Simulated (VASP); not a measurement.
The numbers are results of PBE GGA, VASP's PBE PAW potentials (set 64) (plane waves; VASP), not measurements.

VASP ran on this input.

**INCAR**
```
# general
SYSTEM  = Al33As32
PREC    = Normal
ENCUT   = 400   # plane-wave cut-off (eV)
LREAL   = Auto
LASPH   = T   # aspherical one-centre terms
ISYM    = 0
NELECT  = 261.0

# electronic loop
EDIFF   = 1E-5   # SCF stop (eV)
NELM    = 100   # most electronic steps
NELMIN  = 4
ALGO    = Fast
LMAXMIX = 4

# smearing
ISMEAR  = 0   # Gaussian
SIGMA   = 0.05

# functional
GGA     = PE

# spin
ISPIN   = 2
MAGMOM  = 65*0.0154
NUPDOWN = 1

# ions
IBRION  = 2   # conjugate gradients
NSW     = 60
ISIF    = 2
EDIFFG  = -0.03   # ionic stop

# output
LWAVE   = F
LCHARG  = F
LORBIT  = 10
```

### POSCAR
```
Al33As32
1
   11.4648462108     0.0000000000     0.0000000000
    0.0000000000    11.4648462108    -0.0000000000
   -0.0000000000    -0.0000000000    11.4648462108
Al As
33 32
Direct
  0.5000000000   0.0000000000   0.0000000000
  0.7500000000   0.2500000000   0.0000000000
  0.7500000000   0.0000000000   0.2500000000
  0.0000000000   0.0000000000   0.0000000000
  0.2500000000   0.2500000000   0.0000000000
  0.5000000000   0.5000000000   0.0000000000
  0.7500000000   0.7500000000   0.0000000000
  0.2500000000   0.0000000000   0.2500000000
  0.4978540000   0.2461960000   0.2537740000
  0.7500000000   0.5000000000   0.2500000000
  0.5000000000   0.0000000000   0.5000000000
  0.7500000000   0.2500000000   0.5000000000
  0.7500000000   0.0000000000   0.7500000000
  0.0000000000   0.5000000000   0.0000000000
  0.2500000000   0.7500000000   0.0000000000
  0.0000000000   0.2500000000   0.2500000000
  0.2472550000   0.5019810000   0.2510380000
  0.5000000000   0.7500000000   0.2500000000
  0.0000000000   0.0000000000   0.5000000000
  0.2535080000   0.2492950000   0.5004600000
  0.4995310000   0.4975660000   0.5034070000
  0.7500000000   0.7500000000   0.5000000000
  0.2500000000   0.0000000000   0.7500000000
  0.5000000000   0.2500000000   0.7500000000
  0.7500000000   0.5000000000   0.7500000000
  0.0000000000   0.7500000000   0.2500000000
  0.0000000000   0.5000000000   0.5000000000
  0.2500000000   0.7500000000   0.5000000000
  0.0000000000   0.2500000000   0.7500000000
  0.2500000000   0.5000000000   0.7500000000
  0.5000000000   0.7500000000   0.7500000000
  0.0000000000   0.7500000000   0.7500000000
  0.3760820000   0.3774490000   0.3753860000
  0.6250000000   0.1250000000   0.1250000000
  0.8750000000   0.3750000000   0.1250000000
  0.8750000000   0.1250000000   0.3750000000
  0.1250000000   0.1250000000   0.1250000000
  0.3740080000   0.3735460000   0.1251170000
  0.6250000000   0.6250000000   0.1250000000
  0.8750000000   0.8750000000   0.1250000000
  0.3712530000   0.1208660000   0.3719300000
  0.6254120000   0.3791280000   0.3785100000
  0.8750000000   0.6250000000   0.3750000000
  0.6250000000   0.1250000000   0.6250000000
  0.8750000000   0.3750000000   0.6250000000
  0.8750000000   0.1250000000   0.8750000000
  0.1250000000   0.6250000000   0.1250000000
  0.3750000000   0.8750000000   0.1250000000
  0.1260390000   0.3729280000   0.3765440000
  0.3759340000   0.6266860000   0.3753560000
  0.6250000000   0.8750000000   0.3750000000
  0.1250000000   0.1250000000   0.6250000000
  0.3760720000   0.3791380000   0.6264630000
  0.6250000000   0.6250000000   0.6250000000
  0.8750000000   0.8750000000   0.6250000000
  0.3750000000   0.1250000000   0.8750000000
  0.6250000000   0.3750000000   0.8750000000
  0.8750000000   0.6250000000   0.8750000000
  0.1250000000   0.8750000000   0.3750000000
  0.1250000000   0.6250000000   0.6250000000
  0.3750000000   0.8750000000   0.6250000000
  0.1250000000   0.3750000000   0.8750000000
  0.3750000000   0.6250000000   0.8750000000
  0.6250000000   0.8750000000   0.8750000000
  0.1250000000   0.8750000000   0.8750000000
```

KPOINTS:
```
K-points
0
gamma
 1 1 1
0 0 0
```

POTCAR, in this order: Al As (PBE.64 set). Program: vasp_gam.

Output

File OSZICAR:
```
...
RMM:   3    -0.287183479712E+03   -0.64128E-02   -0.94678E-02   665   0.600E-01    0.295E-01
RMM:   4    -0.287184087366E+03   -0.60765E-03   -0.17262E-02   680   0.278E-01    0.179E-01
RMM:   5    -0.287184423403E+03   -0.33604E-03   -0.45904E-03   671   0.152E-01    0.902E-02
RMM:   6    -0.287184573708E+03   -0.15031E-03   -0.15645E-03   763   0.799E-02    0.848E-02
RMM:   7    -0.287184584904E+03   -0.11195E-04   -0.25039E-04   637   0.283E-02    0.295E-02
RMM:   8    -0.287184583977E+03    0.92724E-06   -0.47215E-05   559   0.157E-02
   2 F= -.28718458E+03 E0= -.28717346E+03  d E =-.642126E+00  mag=     1.0000
       N       E                     dE             d eps       ncg     rms          rms(c)
DAV:   1    -0.287214753338E+03   -0.30168E-01   -0.50875E-01   736   0.146E+00    0.304E-01
RMM:   2    -0.287217730131E+03   -0.29768E-02   -0.43924E-02   656   0.370E-01    0.118E-01
RMM:   3    -0.287218236551E+03   -0.50642E-03   -0.74188E-03   665   0.166E-01    0.829E-02
RMM:   4    -0.287218280745E+03   -0.44194E-04   -0.13642E-03   683   0.774E-02    0.505E-02
RMM:   5    -0.287218306346E+03   -0.25601E-04   -0.35129E-04   657   0.421E-02    0.243E-02
RMM:   6    -0.287218316114E+03   -0.97685E-05   -0.10487E-04   606   0.213E-02    0.206E-02
RMM:   7    -0.287218317521E+03   -0.14068E-05   -0.18262E-05   399   0.851E-03
   3 F= -.28721832E+03 E0= -.28720736E+03  d E =-.675860E+00  mag=     1.0000
       N       E                     dE             d eps       ncg     rms          rms(c)
DAV:   1    -0.287318175301E+03   -0.99859E-01   -0.38067E+00   656   0.332E+00    0.622E-01
RMM:   2    -0.287336678595E+03   -0.18503E-01   -0.23505E-01   656   0.772E-01    0.221E-01
RMM:   3    -0.287339572136E+03   -0.28935E-02   -0.37453E-02   664   0.330E-01    0.160E-01
RMM:   4    -0.287339833727E+03   -0.26159E-03   -0.57659E-03   675   0.139E-01    0.810E-02
RMM:   5    -0.287339932149E+03   -0.98421E-04   -0.12219E-03   666   0.685E-02    0.326E-02
RMM:   6    -0.287339980151E+03   -0.48002E-04   -0.29956E-04   659   0.342E-02    0.240E-02
RMM:   7    -0.287340017467E+03   -0.37316E-04   -0.17905E-04   637   0.233E-02    0.101E-02
RMM:   8    -0.287340036472E+03   -0.19006E-04   -0.78886E-05   560   0.143E-02    0.864E-03
RMM:   9    -0.287340054985E+03   -0.18512E-04   -0.78392E-05   551   0.127E-02    0.616E-03
RMM:  10    -0.287340076157E+03   -0.21172E-04   -0.23334E-04   673   0.192E-02    0.439E-03
RMM:  11    -0.287340076969E+03   -0.81189E-06   -0.94326E-06   394   0.572E-03
   4 F= -.28734008E+03 E0= -.28733167E+03  d E =-.121759E+00  mag=     1.0000
       N       E                     dE             d eps       ncg     rms          rms(c)
DAV:   1    -0.287366048409E+03   -0.25972E-01   -0.53436E+00   656   0.394E+00    0.736E-01
RMM:   2    -0.287392246660E+03   -0.26198E-01   -0.32921E-01   656   0.908E-01    0.256E-01
RMM:   3    -0.287396419684E+03   -0.41730E-02   -0.52410E-02   664   0.387E-01    0.192E-01
RMM:   4    -0.287396726635E+03   -0.30695E-03   -0.79395E-03   676   0.163E-01    0.965E-02
RMM:   5    -0.287396815876E+03   -0.89241E-04   -0.16258E-03   668   0.791E-02    0.360E-02
RMM:   6    -0.287396855787E+03   -0.39911E-04   -0.35265E-04   677   0.380E-02    0.259E-02
RMM:   7    -0.287396867762E+03   -0.11974E-04   -0.12391E-04   626   0.209E-02    0.772E-03
RMM:   8    -0.287396872186E+03   -0.44245E-05   -0.30760E-05   439   0.108E-02
   5 F= -.28739687E+03 E0= -.28739055E+03  d E =-.178555E+00  mag=     1.0000
       N       E                     dE             d eps       ncg     rms          rms(c)
DAV:   1    -0.287441864383E+03   -0.44997E-01   -0.11192E+00   672   0.208E+00    0.355E-01
RMM:   2    -0.287446449705E+03   -0.45853E-02   -0.63164E-02   656   0.469E-01    0.144E-01
RMM:   3    -0.287447450207E+03   -0.10005E-02   -0.11515E-02   664   0.214E-01    0.978E-02
RMM:   4    -0.287447610546E+03   -0.16034E-03   -0.19388E-03   671   0.971E-02    0.563E-02
RMM:   5    -0.287447672211E+03   -0.61665E-04   -0.54964E-04   661   0.544E-02    0.279E-02
RMM:   6    -0.287447694868E+03   -0.22657E-04   -0.17438E-04   706   0.287E-02    0.251E-02
RMM:   7    -0.287447698653E+03   -0.37848E-05   -0.38326E-05   495   0.124E-02
   6 F= -.28744770E+03 E0= -.28744392E+03  d E =-.508265E-01  mag=     1.0000
       N       E                     dE             d eps       ncg     rms          rms(c)
DAV:   1    -0.287456199525E+03   -0.85047E-02   -0.70794E-01   704   0.165E+00    0.282E-01
RMM:   2    -0.287459083500E+03   -0.28840E-02   -0.39993E-02   656   0.373E-01    0.112E-01
RMM:   3    -0.287459683036E+03   -0.59954E-03   -0.71867E-03   664   0.170E-01    0.768E-02
RMM:   4    -0.287459759206E+03   -0.76170E-04   -0.11731E-03   674   0.767E-02    0.432E-02
RMM:   5    -0.287459787908E+03   -0.28702E-04   -0.31846E-04   665   0.425E-02    0.219E-02
RMM:   6    -0.287459798778E+03   -0.10870E-04   -0.97596E-05   620   0.218E-02    0.205E-02
RMM:   7    -0.287459799546E+03   -0.76791E-06   -0.15578E-05   396   0.843E-03
   7 F= -.28745980E+03 E0= -.28745726E+03  d E =-.629274E-01  mag=     1.0000
       N       E                     dE             d eps       ncg     rms          rms(c)
DAV:   1    -0.287466596834E+03   -0.67981E-02   -0.43410E-01   688   0.126E+00    0.198E-01
RMM:   2    -0.287468508195E+03   -0.19114E-02   -0.23973E-02   656   0.281E-01    0.742E-02
RMM:   3    -0.287468858044E+03   -0.34985E-03   -0.40863E-03   670   0.124E-01    0.511E-02
RMM:   4    -0.287468892378E+03   -0.34334E-04   -0.61701E-04   666   0.530E-02    0.311E-02
RMM:   5    -0.287468905526E+03   -0.13148E-04   -0.15511E-04   666   0.280E-02    0.152E-02
RMM:   6    -0.287468909762E+03   -0.42359E-05   -0.36604E-05   461   0.141E-02
   8 F= -.28746891E+03 E0= -.28746704E+03  d E =-.911022E-02  mag=     1.0000
       N       E                     dE             d eps       ncg     rms          rms(c)
DAV:   1    -0.287469340924E+03   -0.43540E-03   -0.48840E-02   728   0.425E-01    0.679E-02
RMM:   2    -0.287469561973E+03   -0.22105E-03   -0.27885E-03   656   0.960E-02    0.251E-02
RMM:   3    -0.287469602210E+03   -0.40238E-04   -0.48082E-04   670   0.425E-02    0.175E-02
RMM:   4    -0.287469606019E+03   -0.38091E-05   -0.73789E-05   599   0.183E-02
   9 F= -.28746961E+03 E0= -.28746792E+03  d E =-.980647E-02  mag=     1.0000
       N       E                     dE             d eps       ncg     rms          rms(c)
DAV:   1    -0.287472312867E+03   -0.27107E-02   -0.13724E-01   656   0.719E-01    0.116E-01
RMM:   2    -0.287473034071E+03   -0.72120E-03   -0.85177E-03   656   0.168E-01    0.448E-02
RMM:   3    -0.287473169767E+03   -0.13570E-03   -0.14001E-03   667   0.738E-02    0.307E-02
RMM:   4    -0.287473176884E+03   -0.71173E-05   -0.20188E-04   667   0.314E-02    0.165E-02
RMM:   5    -0.287473181331E+03   -0.44467E-05   -0.50865E-05   505   0.165E-02
  10 F= -.28747318E+03 E0= -.28747155E+03  d E =-.357531E-02  mag=     1.0000
       N       E                     dE             d eps       ncg     rms          rms(c)
DAV:   1    -0.287473443053E+03   -0.26617E-03   -0.27375E-02   720   0.321E-01    0.517E-02
RMM:   2    -0.287473593709E+03   -0.15066E-03   -0.17553E-03   656   0.764E-02    0.213E-02
RMM:   3    -0.287473624055E+03   -0.30345E-04   -0.29698E-04   666   0.340E-02    0.152E-02
RMM:   4    -0.287473626088E+03   -0.20329E-05   -0.43407E-05   488   0.147E-02
  11 F= -.28747363E+03 E0= -.28747202E+03  d E =-.402007E-02  mag=     1.0000
       N       E                     dE             d eps       ncg     rms          rms(c)
DAV:   1    -0.287474613351E+03   -0.98930E-03   -0.55850E-02   656   0.462E-01    0.764E-02
RMM:   2    -0.287474887655E+03   -0.27430E-03   -0.33145E-03   656   0.105E-01    0.292E-02
RMM:   3    -0.287474939267E+03   -0.51612E-04   -0.55519E-04   663   0.468E-02    0.203E-02
RMM:   4    -0.287474943739E+03   -0.44728E-05   -0.87984E-05   632   0.205E-02
  12 F= -.28747494E+03 E0= -.28747328E+03  d E =-.131765E-02  mag=     1.0000
```

**OUTCAR**
```
------------------------ aborting loop because EDIFF is reached ----------------------------------------
  FORCE on cell =-STRESS in cart. coord.  units (eV):
  Direction    XX          YY          ZZ          XY          YZ          ZX
  --------------------------------------------------------------------------------------
  Total       20.4061628     20.3643266     18.4406367      0.0411757      0.0078577      0.0803707
  in kB       21.6953784     21.6508991     19.6056748      0.0437771      0.0083542      0.0854484
  external PRESSURE =      20.9839841 kB  Pullay stress =       0.0000000 kB
  volume of cell :     1506.97
      direct lattice vectors                 reciprocal lattice vectors
    11.464846211  0.000000000  0.000000000     0.087223150  0.000000000  0.000000000
     0.000000000 11.464846211  0.000000000     0.000000000  0.087223150  0.000000000
     0.000000000  0.000000000 11.464846211     0.000000000  0.000000000  0.087223150
  FREE ENERGIE OF THE ION-ELECTRON SYSTEM (eV)
  ---------------------------------------------------
  free  energy   TOTEN  =      -287.4749437394 eV

  energy  without entropy=     -287.4716252014  energy(sigma->0) =     -287.47328447

 total charge

# of ion       s       p       d       tot
------------------------------------------
    1        0.392   0.368   0.000   0.760
    2        0.392   0.368   0.000   0.760
    3        0.392   0.368   0.000   0.759
    4        0.393   0.365   0.000   0.758
    5        0.393   0.362   0.000   0.755
    6        0.393   0.362   0.000   0.755
    7        0.393   0.365   0.000   0.758
    8        0.393   0.363   0.000   0.756
    9        0.398   0.359   0.000   0.758
   10        0.393   0.363   0.000   0.756
   11        0.393   0.363   0.000   0.756
   12        0.393   0.363   0.000   0.755
   13        0.393   0.365   0.000   0.758
   14        0.392   0.368   0.000   0.760
   15        0.392   0.368   0.000   0.760
   16        0.393   0.363   0.000   0.756
   17        0.399   0.359   0.000   0.758
   18        0.393   0.362   0.000   0.755
   19        0.392   0.368   0.000   0.759
   20        0.398   0.359   0.000   0.757
   21        0.399   0.359   0.000   0.758
   22        0.392   0.368   0.000   0.759
   23        0.392   0.368   0.000   0.760
   24        0.393   0.362   0.000   0.755
   25        0.392   0.368   0.000   0.760
   26        0.392   0.368   0.000   0.759
   27        0.393   0.363   0.000   0.756
   28        0.393   0.362   0.000   0.755
   29        0.392   0.368   0.000   0.760
   30        0.393   0.362   0.000   0.755
   31        0.392   0.368   0.000   0.760
   32        0.393   0.365   0.000   0.758
   33        0.549   0.255   0.000   0.804
   34        1.190   1.689   0.028   2.907
   35        1.195   1.666   0.024   2.884
   36        1.193   1.673   0.025   2.891
   37        1.184   1.689   0.027   2.900
   38        1.203   1.617   0.028   2.847
   39        1.184   1.689   0.027   2.900
   40        1.191   1.676   0.024   2.891
   41        1.200   1.629   0.030   2.859
   42        1.200   1.628   0.030   2.858
   43        1.193   1.673   0.025   2.891
   44        1.184   1.689   0.027   2.900
   45        1.195   1.665   0.024   2.884
   46        1.189   1.684   0.026   2.899
   47        1.190   1.689   0.028   2.907
   48        1.195   1.666   0.024   2.884
   49        1.200   1.628   0.030   2.858
   50        1.201   1.627   0.030   2.857
   51        1.193   1.673   0.025   2.891
   52        1.190   1.689   0.028   2.907
   53        1.203   1.617   0.028   2.848
   54        1.190   1.689   0.028   2.908
   55        1.191   1.676   0.024   2.891
   56        1.193   1.673   0.025   2.891
   57        1.193   1.673   0.025   2.891
   58        1.190   1.684   0.026   2.899
   59        1.193   1.673   0.025   2.891
   60        1.184   1.689   0.027   2.900
   61        1.195   1.665   0.024   2.884
   62        1.193   1.673   0.025   2.891
   63        1.193   1.673   0.025   2.891
   64        1.189   1.684   0.026   2.899
   65        1.189   1.684   0.026   2.899
--------------------------------------------------
tot         51.297  65.311   0.839 117.447

 magnetization (x)

# of ion       s       p       d       tot
------------------------------------------
    1       -0.000   0.002   0.000   0.002
    2       -0.000   0.002   0.000   0.002
    3       -0.000   0.002   0.000   0.002
    4       -0.000   0.002   0.000   0.002
    5       -0.000   0.003   0.000   0.002
    6       -0.000   0.003   0.000   0.002
    7       -0.000   0.002   0.000   0.002
    8       -0.000   0.002   0.000   0.002
    9        0.000   0.004   0.000   0.005
   10       -0.000   0.002   0.000   0.002
   11       -0.000   0.002   0.000   0.002
   12       -0.000   0.002   0.000   0.002
   13       -0.000   0.002   0.000   0.002
   14       -0.000   0.002   0.000   0.002
   15       -0.000   0.002   0.000   0.002
   16       -0.000   0.002   0.000   0.002
...
```
(Selected blocks of OUTCAR.)

### CONTCAR
```
Al33As32
   1.00000000000000
    11.4648462107999993    0.0000000000000000    0.0000000000000000
     0.0000000000000000   11.4648462107999993    0.0000000000000000
     0.0000000000000000    0.0000000000000000   11.4648462107999993
  Al              As
    33    32
Direct
     0.5000193077221282    0.9985855229438012    0.9979259366052026
     0.7515738862614451    0.2499770146273658    0.9978771809376495
     0.7511564150436832    0.9988141609045367    0.2509080289665202
     0.0005667840375291    0.0006021056590578    0.9998618637573794
     0.2477935718945722    0.2478248564203162    0.9996925442900320
     0.5020515240785310    0.5019331036725591    0.9997516043359601
     0.7491936332849726    0.7493073326584085    0.9999706532614031
     0.2474728282196886    0.9999400786840943    0.2488963351613449
     0.5106541988370467    0.2386472657294085    0.2421488512559707
     0.7494505669159274    0.5020548122331209    0.2491575658672587
     0.5021920892277585    0.9999981630114106    0.5012432217942444
     0.7496101722131784    0.2477443806214793    0.5013176935437017
     0.7491744464949102    0.0007022048128005    0.7501848017332134
     0.9983147930008124    0.4998862753660685    0.9977924217791002
     0.2500395093795759    0.7515992154331249    0.9976630706475864
     0.0004010436274162    0.2477060031295696    0.2490932250952631
     0.2382496235733920    0.5111029646201694    0.2413041510295687
     0.5023368228237018    0.7495550103677695    0.2490100049510318
     0.9989332006544051    0.9989975424675417    0.4993703263234303
     0.2400898022704471    0.2393041862113586    0.5087332740498981
     0.5111145452368904    0.5110264631782688    0.5095828684327844
     0.7514389760048573    0.7513145049808099    0.4993000264205708
     0.2498534993534754    0.9986177610636945    0.7523857803192816
     0.5023015431850891    0.2477458503864859    0.7510911731568233
     0.7515279428749152    0.4999617741217691    0.7526056737891196
     0.9984718824761210    0.7512629717653058    0.2510205714384791
     0.0003545660197439    0.5020768482912445    0.5012973863536188
     0.2476232768000168    0.7496156372072802    0.5013667435985019
     0.9985684730487888    0.2498967744981209    0.7524455934875193
     0.2476266769160327    0.5021885378395653    0.7511017722362735
     0.5000027111239449    0.7515438178684611    0.7527270412877726
     0.0006582957552011    0.7493848682674265    0.7502621254533450
     0.3751963926889634    0.3763769008190351    0.3748397308860485
     0.6316609627265014    0.1184687503081707    0.1182415640096381
     0.8749799621873481    0.3749371955901666    0.1254359268137114
     0.8749512266351093    0.1251106733585068    0.3751320599415194
     0.1244979713593649    0.1245103305242127    0.1247320664937878
     0.3748572494135641    0.3749622546129421    0.1264086129125821
     0.6253459277850129    0.6252473346267809    0.1247493736681244
     0.8748804752035311    0.8749998083939424    0.1246718653768090
     0.3748415110938580    0.1248929658622892    0.3751384408540600
     0.6243976159050555    0.3750586343645561    0.3754005923096261
     0.8749504139350400    0.6247277381047339    0.3751621316305029
     0.6251940414629864    0.1245813458205080    0.6254076506895001
     0.8749762398420875    0.3749481477670841    0.6250065039562047
     0.8749343115038196    0.1243374413090305    0.8750472102236299
     0.1179181596581892    0.6320658429787847    0.1178246669819434
     0.3750316384590371    0.8748955536565645    0.1253128241727942
     0.1254891814867053    0.3748945501305396    0.3752063257883160
     0.3749849874451165    0.6244265206424330    0.3752158758179240
     0.6249680197555381    0.8749021320342648    0.3750827644375004
     0.1185693710860843    0.1186230194227048    0.6318926028829730
     0.3751688400603636    0.3751508283023428    0.6247244461228786
     0.6319892319170929    0.6320080747876400    0.6324761474446562
     0.8750838762518330    0.8751227332222739    0.6255811372658104
     0.3749240980686652    0.1250634365943969    0.8752168291477410
     0.6249607293425290    0.3749950480038856    0.8752924613579530
     0.8749885800295258    0.6256986476916724    0.8751283854670988
     0.1249367717222610    0.8748525041403292    0.3751773044108391
     0.1245217737539419    0.6253025108267002    0.6255771337790811
     0.3749467281012584    0.8748875431404916    0.6250411713175463
     0.1249901788809197    0.3748971650899081    0.8752689862754608
     0.3750523383840389    0.6248148684144837    0.8752511754688165
     0.6256212198436559    0.8750848906349946    0.8752053070160579
     0.1243213656547977    0.8750155997812260    0.8750462137190169
```

The cell is charged, with a uniform compensating background. The supercell is sampled at Γ alone, which is coarse: total energies, pressure and levels can be off, energies of defects by several tenths of an eV.

The cell is a supercell with a defect, built from AlAs (zinc blende): Al_i, charge -2. Interstitial Al is a donor, so this charge is not a bound state of the defect: the added electrons go into conduction-band-like states, and the unpaired spin is spread thinly over the whole cell (about 0.002 μB on most Al sites) instead of sitting at the interstitial.
